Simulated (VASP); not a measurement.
# A VASP study of MnS (Alabandite) (PBEsol + D3(BJ) + U): structure first, properties next, part 5 of 12

What structure does MnS (Alabandite) take at this level, and what are its properties? The start is a cell from a database of measured crystal structures.

VASP 6.6.1, plane waves and PAW; the level of theory is named at each step.

Still holding for the runs below: The magnetic order is the lowest of the few collinear ones that converged above; longer or canted patterns were not tried. The cell is doubled for it, so bands and modes from the zone boundary of the chemical cell fold onto Γ and the labels are those of the larger cell.

So far, gap on the k-mesh (eV): step 2 (magnetic order: ferromagnetic) 0.269; step 3 (magnetic order: antiferromagnetic, q = (0, 0, 1/2)) 2.00.

## Step 7: Second relaxation

Level of this step: PBEsol with D3(BJ), DFT+U (Mn d 3 eV), spin-polarised from an antiferromagnetic start; plane waves and PAW (Mn_pv, S) (VASP).

The basis stayed that of the start cell while the cell moved. A rerun from the cell reached resets it; the error of the finite cutoff stays.

File INCAR:

```
SYSTEM = MnS
PREC = Accurate
ENCUT = 400
EDIFF = 1E-06
NELM = 100
ISMEAR = 0
SIGMA = 0.05
LREAL = .FALSE.
ALGO = Normal
GGA = PS
IVDW = 12
NBANDS = 27
ISPIN = 2
MAGMOM = 4.45 -4.45 0 0
LDAU = .TRUE.
LDAUTYPE = 2
LDAUL = 2 -1
LDAUU = 3 0
LDAUJ = 0 0
LDAUPRINT = 1
LASPH = .TRUE.
LMAXMIX = 4
LORBIT = 11
LWAVE = .FALSE.
LCHARG = .FALSE.
KPAR = 4
IBRION = 2
NSW = 60
ISIF = 3
EDIFFG = -0.01
```

File POSCAR:

```
MnS
1.0
    0.0000000000      2.5462760484      2.5462760484
    2.5462760484      0.0000000000      2.5462760484
    5.0619267650      5.0619267650      0.0306253317
Mn S
2 2
Direct
    0.0000000000      0.0000000000      0.0000000000
    0.0000000000      0.0000000000      0.5000000000
    0.5000000000      0.5000000000      0.2500000000
    0.5000000000      0.5000000000      0.7500000000
```

File KPOINTS:

```
Automatic mesh
0
Gamma
9 9 9
0 0 0
```

PAW data sets: Mn_pv and S (PBE family, release 64).

On the command line:

```sh
$ mpirun -np 4 vasp_std
```

Output:

```text
[... set-up lines as in an earlier step ...]
 entering main loop
       N       E                     dE             d eps       ncg     rms          rms(c)
DAV:   1     0.338881553380E+03    0.33888E+03   -0.18501E+04 10156   0.129E+03
DAV:   2    -0.270157607230E+01   -0.34158E+03   -0.32986E+03  9364   0.385E+02
DAV:   3    -0.275472901036E+02   -0.24846E+02   -0.24479E+02 10617   0.108E+02
DAV:   4    -0.282076751233E+02   -0.66039E+00   -0.65834E+00 10698   0.178E+01
DAV:   5    -0.282194225275E+02   -0.11747E-01   -0.11743E-01 10907   0.265E+00    0.168E+01
DAV:   6    -0.273608774085E+02    0.85855E+00   -0.17677E+01 10257   0.431E+01    0.163E+01
DAV:   7    -0.279834663351E+02   -0.62259E+00   -0.23967E+00  9540   0.130E+01    0.956E+00
DAV:   8    -0.279998325441E+02   -0.16366E-01   -0.28319E-01 10625   0.496E+00    0.489E+00
DAV:   9    -0.279982680458E+02    0.15645E-02   -0.35533E-02  9909   0.169E+00    0.534E-01
DAV:  10    -0.280036371353E+02   -0.53691E-02   -0.76461E-03 11270   0.122E+00    0.271E-01
DAV:  11    -0.280039175008E+02   -0.28037E-03   -0.15613E-03 11246   0.256E-01    0.163E-01
DAV:  12    -0.280039894757E+02   -0.71975E-04   -0.23073E-04 10423   0.892E-02    0.660E-02
DAV:  13    -0.280039984226E+02   -0.89469E-05   -0.16262E-05 10617   0.297E-02    0.262E-02
DAV:  14    -0.280040003708E+02   -0.19482E-05   -0.41722E-06  9947   0.121E-02    0.101E-02
DAV:  15    -0.280039998625E+02    0.50828E-06   -0.65608E-06 11151   0.132E-02
   1 F= -.29538252E+02 E0= -.29538252E+02  d E =-.295383E+02  mag=    -0.0000
 curvature:   0.00 expect dE= 0.000E+00 dE for cont linesearch  0.000E+00
 trial: gam= 0.00000 g(F)=  0.156E-58 g(S)=  0.499E-04 ort = 0.000E+00 (trialstep = 0.100E+01)
 search vector abs. value=  0.499E-04
 reached required accuracy - stopping structural energy minimisation
```

Wall time 59 s (4 MPI ranks of Intel Xeon Platinum 8259CL at 2.50GHz (Skylake/Cascade Lake), shared host); peak memory 1.1 GiB; 2.9 min of CPU time.

From OUTCAR (step 7):

```text
   ENCUT  =  400.0 eV  29.40 Ry    5.42 a.u.   5.87  5.87 11.67*2*pi/ulx,y,z

   NELECT =      38.0000    total number of electrons

atom =   1  type =  1  l = 2

 onsite density matrix

spin component  1

  0.9224 -0.0001 -0.0017 -0.0001 -0.0000
 -0.0001  0.9224 -0.0009  0.0001  0.0015
 -0.0017 -0.0009  0.9452 -0.0009 -0.0000
 -0.0001  0.0001 -0.0009  0.9224 -0.0015
 -0.0000  0.0015 -0.0000 -0.0015  0.9452

spin component  2

  0.0229 -0.0001  0.0015 -0.0001  0.0000
 -0.0001  0.0229  0.0008  0.0001 -0.0013
  0.0015  0.0008  0.1197  0.0008  0.0000
 -0.0001  0.0001  0.0008  0.0229  0.0013
  0.0000 -0.0013  0.0000  0.0013  0.1197

 occupancies and eigenvectors

  o =  0.0228  v =  0.0000  0.0000  0.0000  0.0000  0.0000 -0.8163 -0.4086  0.0194 -0.4078 -0.0000      0.0000  0.0000  0.0000  0.0000  0.0000  0.0000  0.0000  0.0000  0.0000  0.0000
  o =  0.0228  v =  0.0000  0.0000  0.0000  0.0000  0.0000 -0.0005  0.7067  0.0000 -0.7072  0.0194      0.0000  0.0000  0.0000  0.0000  0.0000  0.0000  0.0000  0.0000  0.0000  0.0000
  o =  0.0231  v =  0.0000  0.0000  0.0000  0.0000  0.0000  0.5774 -0.5774  0.0000 -0.5774  0.0000      0.0000  0.0000  0.0000  0.0000  0.0000  0.0000  0.0000  0.0000  0.0000  0.0000
  o =  0.1198  v =  0.0000  0.0000  0.0000  0.0000  0.0000  0.0000  0.0137  0.0000 -0.0137 -0.9998      0.0000  0.0000  0.0000  0.0000  0.0000  0.0000  0.0000  0.0000  0.0000  0.0000
  o =  0.1198  v =  0.0000  0.0000  0.0000  0.0000  0.0000 -0.0158 -0.0079 -0.9998 -0.0079 -0.0000      0.0000  0.0000  0.0000  0.0000  0.0000  0.0000  0.0000  0.0000  0.0000  0.0000
  o =  0.9220  v =  0.8130  0.4065  0.0918  0.4065  0.0000  0.0000  0.0000  0.0000  0.0000  0.0000      0.0000  0.0000  0.0000  0.0000  0.0000  0.0000  0.0000  0.0000  0.0000  0.0000
  o =  0.9220  v =  0.0000  0.7041  0.0000 -0.7041 -0.0918  0.0000  0.0000  0.0000  0.0000  0.0000      0.0000  0.0000  0.0000  0.0000  0.0000  0.0000  0.0000  0.0000  0.0000  0.0000
  o =  0.9227  v = -0.5774  0.5774  0.0000  0.5774 -0.0000  0.0000  0.0000  0.0000  0.0000  0.0000      0.0000  0.0000  0.0000  0.0000  0.0000  0.0000  0.0000  0.0000  0.0000  0.0000
  o =  0.9454  v =  0.0000  0.0649 -0.0000 -0.0649  0.9958  0.0000  0.0000  0.0000  0.0000  0.0000      0.0000  0.0000  0.0000  0.0000  0.0000  0.0000  0.0000  0.0000  0.0000  0.0000
  o =  0.9454  v =  0.0750  0.0375 -0.9958  0.0375 -0.0000  0.0000  0.0000  0.0000  0.0000  0.0000      0.0000  0.0000  0.0000  0.0000  0.0000  0.0000  0.0000  0.0000  0.0000  0.0000

atom =   2  type =  1  l = 2

 onsite density matrix

spin component  1

spin component  2

 occupancies and eigenvectors

  o =  0.0228  v = -0.8163 -0.4081  0.0194 -0.4083  0.0000  0.0000  0.0000  0.0000  0.0000  0.0000      0.0000  0.0000  0.0000  0.0000  0.0000  0.0000  0.0000  0.0000  0.0000  0.0000
  o =  0.0228  v =  0.0001  0.7070 -0.0000 -0.7069  0.0194  0.0000  0.0000  0.0000  0.0000  0.0000      0.0000  0.0000  0.0000  0.0000  0.0000  0.0000  0.0000  0.0000  0.0000  0.0000
  o =  0.0231  v =  0.5774 -0.5774  0.0000 -0.5774 -0.0000  0.0000  0.0000  0.0000  0.0000  0.0000      0.0000  0.0000  0.0000  0.0000  0.0000  0.0000  0.0000  0.0000  0.0000  0.0000
  o =  0.1198  v =  0.0000  0.0137  0.0000 -0.0137 -0.9998  0.0000  0.0000  0.0000  0.0000  0.0000      0.0000  0.0000  0.0000  0.0000  0.0000  0.0000  0.0000  0.0000  0.0000  0.0000
  o =  0.1198  v = -0.0158 -0.0079 -0.9998 -0.0079 -0.0000  0.0000  0.0000  0.0000  0.0000  0.0000      0.0000  0.0000  0.0000  0.0000  0.0000  0.0000  0.0000  0.0000  0.0000  0.0000
  o =  0.9220  v =  0.0000  0.0000  0.0000  0.0000  0.0000  0.8130  0.4065  0.0918  0.4065 -0.0000      0.0000  0.0000  0.0000  0.0000  0.0000  0.0000  0.0000  0.0000  0.0000  0.0000
  o =  0.9220  v =  0.0000  0.0000  0.0000  0.0000  0.0000  0.0000 -0.7041  0.0000  0.7041  0.0918      0.0000  0.0000  0.0000  0.0000  0.0000  0.0000  0.0000  0.0000  0.0000  0.0000
  o =  0.9227  v =  0.0000  0.0000  0.0000  0.0000  0.0000  0.5774 -0.5774 -0.0000 -0.5774 -0.0000      0.0000  0.0000  0.0000  0.0000  0.0000  0.0000  0.0000  0.0000  0.0000  0.0000
  o =  0.9454  v =  0.0000  0.0000  0.0000  0.0000  0.0000 -0.0000  0.0649  0.0000 -0.0649  0.9958      0.0000  0.0000  0.0000  0.0000  0.0000  0.0000  0.0000  0.0000  0.0000  0.0000
  o =  0.9454  v =  0.0000  0.0000  0.0000  0.0000  0.0000 -0.0750 -0.0375  0.9958 -0.0375 -0.0000      0.0000  0.0000  0.0000  0.0000  0.0000  0.0000  0.0000  0.0000  0.0000  0.0000

 E-fermi :   7.0009

 spin component 1
 k-point     1 :       0.0000    0.0000    0.0000
  band No.  band energies     occupation
    ...
     15       5.6270      1.00000
     16       5.6270      1.00000
     17       5.7398      1.00000
     18       5.7398      1.00000
     19       5.8273      1.00000
     20       9.3325      0.00000
     21       9.3325      0.00000
     22       9.4431      0.00000
     23      10.1963      0.00000
     24      10.4104      0.00000
    ...

 k-point     2 :       0.1111    0.0000    0.0000
  band No.  band energies     occupation
    ...
     15       4.8070      1.00000
     16       5.0635      1.00000
     17       5.1295      1.00000
     18       6.1577      1.00000
     19       6.2457      1.00000
     20       9.1945      0.00000
     21       9.4768      0.00000
     22       9.4855      0.00000
     23      10.1807      0.00000
     24      10.2673      0.00000
    ...

 Edisp (eV)   -1.53425

  Total      -0.03682    -0.03682    -0.03682     0.00339    -0.00339    -0.00339
  in kB      -0.90141    -0.90141    -0.90141     0.08290    -0.08290    -0.08290
  external pressure =       -0.90 kB  Pullay stress =        0.00 kB

 POSITION                                       TOTAL-FORCE (eV/Angst)
 -----------------------------------------------------------------------------------
      0.00000      0.00000      0.00000        -0.000000     -0.000000      0.000000
      2.53096      2.53096      0.01531        -0.000000      0.000000      0.000000
      2.53862      2.53862      2.55393         0.000000     -0.000000     -0.000000
      5.06958      5.06958      2.56925         0.000000      0.000000     -0.000000
 -----------------------------------------------------------------------------------
    total drift:                                0.000000      0.000000     -0.000000

  FREE ENERGIE OF THE ION-ELECTRON SYSTEM (eV)
  ---------------------------------------------------
  free  energy   TOTEN  =       -29.5382518404 eV

  energy  without entropy=      -29.5382518404  energy(sigma->0) =      -29.53825184

 magnetization (x)
# of ion       s       p       d       tot
------------------------------------------
    1        0.020   0.020   4.340   4.380
    2       -0.020  -0.020  -4.340  -4.380
    3        0.000   0.000   0.000   0.000
    4        0.000   0.000   0.000   0.000
--------------------------------------------------
tot          0.000   0.000   0.000   0.000

[... 4 parts as in an earlier step ...]

[... 13 further parts left out ...]
```

Little changed from the start: no atom moved by 0.005 Å and no cell edge by 0.1 %.

Numbers from this step:

```
free energy (TOTEN)             : -29.54 eV
Fermi energy                    : 7.001 eV
pressure                        : -0.09014 GPa
SCF cycles over all ionic steps : 15
```

It ends with forces that vanish by symmetry and a pressure of -0.09 GPa. The volume moved by under 0.01 %: the run met its threshold at the first step.

(Continued in part 6 of 12.)

[Lines on the potential files, build, host, timing and source positions are cut from VASP's logs without a mark.]

[Logs are printed without paths, hosts, clocks, repeated set-up lines and the standing remarks that a program may print on its own settings, such as how far it seeks lower states.]

[Hosts, paths, dates, database ids (printed as entryN), source tags and the programs' standing remarks are cut or masked in the printed files.]

[A measured line is paired with the nearest computed mode of its activity, which favours agreement.]

[In band tables of VASP the shares of atoms and orbitals are scaled to a sum of 1 inside the atoms' spheres.]
